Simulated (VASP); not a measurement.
Here is the system:

```yaml
crystal:
  lattice:
    - [0.00000, 3.20106, 3.20106]
    - [3.20106, 0.00000, 3.20106]
    - [3.20106, 3.20106, 0.00000]
  atoms:
    - { symbol: Sr, position: [0.00000, 0.00000, 0.00000] }
    - { symbol: Se, position: [0.50000, 0.50000, 0.50000] }
```

Computed with r2SCAN meta-GGA, VASP's PBE PAW potentials (set 64) (plane waves; VASP 6.6.1). Numerical set-up: 520 eV cut-off, 7×7×7 Γ-centred mesh, Gaussian smearing of 0.050 eV, potentials Sr_sv Se.

**Question.** What does the run give for the energy per atom (σ→0), pressure?

**Answer.** 
The energy per atom (σ→0) is -17.067 eV/atom and the pressure is -2.30 GPa.

Total energies compare only between runs with the same potentials, cut-off and functional.

The compound is SrSe in the rock salt structure. This cell is one point of a volume scan, at 1.06 of the reference volume.
